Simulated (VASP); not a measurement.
# Molecules with chlorine: screened Coulomb integrals of an active space by constrained RPA

PBE, constrained RPA for the effective Coulomb interaction, VASP 6.6.1. Empty bands asked for: 120; Cutoff of the response function (eV): 90; k mesh: 1 × 1 × 1. Cutoff, mesh and other numerical settings are chosen for each system.

| System | SMILES | Target states | Screened Coulomb integral, mean over all pairs of target states (eV) | Bare Coulomb integral, mean over all pairs (eV) |
|---|---|---|---|---|
| CNH₂Cl | N=CCl | HOMO and LUMO | 8.06 | 11.69 |
| AlCl | [Al][Cl] | HOMO to LUMO+1 | 6.48 | 9.18 |
| SiNH₂Cl | N[Si]Cl | HOMO and LUMO | 6.59 | 9.06 |
| SnHSCl | [SH][Sn][Cl] | HOMO and LUMO | 5.35 | 7.63 |
| BH₂SCl | SBCl | HOMO and LUMO | 6.84 | 9.10 |
| CdCl₂ | [Cl][Cd][Cl] | HOMO-1 to LUMO | 5.71 | 7.77 |
| InCl₃ | [Cl][In]([Cl])[Cl] | HOMO and LUMO | 5.27 | 7.15 |

Limits: the molecule sits in a small periodic box, whose images bear on all the integrals, and no larger one was tried; noted for AlCl: bands 6 and 7 have equal energies, and equal levels are mixed arbitrarily, so single integrals with them aren't fixed.

## Input for AlCl

INCAR.step1:
```
SYSTEM = AlCl
  ALGO = Normal
  EDIFF = 1E-7
  ENCUT = 350
  GGA = PE
  ISMEAR = -1
  LASPH = .True.
  LCHARG = .False.
  LWAVE = .True.
  NELM = 150
  PREC = Accurate
  SIGMA = 0.02
```

INCAR.step2, as INCAR.step1 but for:
```
- ALGO = Normal
- NELM = 150
+ ALGO = Exact
+ LOPTICS = .True.
+ NBANDS = 125
+ NELM = 1
```

INCAR.step3:
```
SYSTEM = AlCl
  ALGO = CRPA
  ENCUT = 350
  ENCUTGW = 90
  GGA = PE
  ISMEAR = -1
  LASPH = .True.
  LCHARG = .False.
  LOCALIZED_BASIS = BLOCH
  LWAVE = .False.
  NBANDS = 128
  NCRPA_BANDS = 5 6 7
  NTARGET_STATES = 5 6 7
  PREC = Accurate
  PRECFOCK = Fast
  SIGMA = 0.02
```

KPOINTS:
```
k-points
0
Gamma
  1 1 1
```

POSCAR:
```
AlCl
1.0
    5.0000000000      0.0000000000      0.0000000000
    0.0000000000      5.0000000000      0.0000000000
    0.0000000000      0.0000000000      7.1300000000
Al Cl
1 1
Direct
    0.5000000000      0.5000000000      0.3506232100
    0.5000000000      0.5000000000      0.6493767900
```

Commands (each step's output is kept before the next begins):
```
cat potpaw_PBE.64/Al_GW/POTCAR potpaw_PBE.64/Cl_GW/POTCAR > POTCAR
cp INCAR.step1 INCAR
mpirun -np 4 vasp_std > vasp.out
cp INCAR.step2 INCAR
mpirun -np 4 vasp_std > vasp.out
cp INCAR.step3 INCAR
mpirun -np 4 vasp_std > vasp.out
```

Timing: 7 timed runs behind this (inputs of 2 to 5 atoms) needed 21 s to 9.1 min of wall time each (median 5.7 min), on 4 MPI ranks of AMD EPYC 9R45 (Zen 5) or Intel Xeon Platinum 8488C (Sapphire Rapids). The hosts were shared with other jobs.
